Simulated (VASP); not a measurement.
Crystal: NaTaO2.

```xyz
12
Lattice="5.2800 0.0000 0.0000 -2.6400 4.5726 0.0000 0.0000 0.0000 5.9500" Properties=species:S:1:pos:R:3 pbc="T T T"
Na   -0.8800    1.5242    2.9750
Na    1.7600    3.0484    2.9750
Na    1.7600    0.0000    2.9750
Ta   -0.7920    1.3718    0.0000
Ta    1.5840    0.0000    0.0000
Ta    1.8480    3.2008    0.0000
O     0.0000    0.0000    1.1900
O    -1.7600    3.0484    4.7600
O     0.8800    1.5242    4.7600
O     3.5200    0.0000    4.7600
O     2.6400    1.5242    1.1900
O     0.0000    3.0484    1.1900
```

The cell was built by a generator and needn't be a form met in nature.

* Program: VASP 6.6.1
* Task: relaxation of cell and atoms
* Functional: PBE
* Potentials or basis: VASP PAW PBE potentials, release 64 (Na_pv, Ta_pv, O)
* Cutoff: 520 eV
* k mesh: 3 × 3 × 3
* Occupations: gaussian, width 0.15 eV
* Spin: no spin polarisation

At the start: pressure 9.0 GPa; volume 11.97 Å³/atom.

Q: Where does the relaxation end?

A: Over 12 steps the energy falls by 137.5 meV/atom and the volume is 11.80 Å³/atom (-1.4 %); space group P31m (No. 157, to 0.05 Å).

The path:
```csv
step,energy change (eV),largest force (eV/Å),pressure (GPa),volume (Å³)
1,0.0000,7.5875,8.98,143.65
2,-0.4796,2.0254,-16.07,157.96
3,-1.2035,1.5200,-7.47,151.14
4,-1.4866,1.6103,-0.19,143.17
5,-1.5639,0.5131,-2.68,145.54
6,-1.6212,0.4529,1.17,141.43
7,-1.6253,0.3812,0.62,142.19
8,-1.6409,0.2292,-0.34,142.17
9,-1.6421,0.3007,-0.43,142.16
10,-1.6485,0.1355,0.03,141.58
11,-1.6489,0.1024,0.02,141.69
12,-1.6505,0.0473,-0.01,141.63
```

Final structure:
```cif
data_structure
_symmetry_space_group_name_H-M 'P 1'
_symmetry_Int_Tables_number 1
_cell_length_a 5.2201
_cell_length_b 5.2201
_cell_length_c 6.0019
_cell_angle_alpha 90.000
_cell_angle_beta 90.000
_cell_angle_gamma 120.000
_cell_volume 141.63
loop_
_atom_site_label
_atom_site_type_symbol
_atom_site_fract_x
_atom_site_fract_y
_atom_site_fract_z
_atom_site_occupancy
Na1 Na 0.00000 0.33950 0.50019 1
Na2 Na 0.66050 0.66050 0.50019 1
Na3 Na 0.33950 0.00000 0.50019 1
Ta1 Ta 0.00000 0.29479 0.00038 1
Ta2 Ta 0.29479 0.00000 0.00038 1
Ta3 Ta 0.70521 0.70521 0.00038 1
O1 O 0.00000 0.00000 0.25495 1
O2 O 0.00000 0.66114 0.78093 1
O3 O 0.33886 0.33886 0.78093 1
O4 O 0.66114 0.00000 0.78093 1
O5 O 0.66667 0.33333 0.20028 1
O6 O 0.33333 0.66667 0.20028 1
```

Caveat: the k mesh is coarse (spacing up to 0.46 Å⁻¹), so the values aren't converged.

Time and hardware: the PBE cell relaxation behind this (12 atoms in its input) took 2 min on 2 MPI ranks of Intel Xeon Platinum 8488C (Sapphire Rapids). Command: `mpirun -np 2 vasp_std > vasp.out`. The host was shared, so the time is rough.
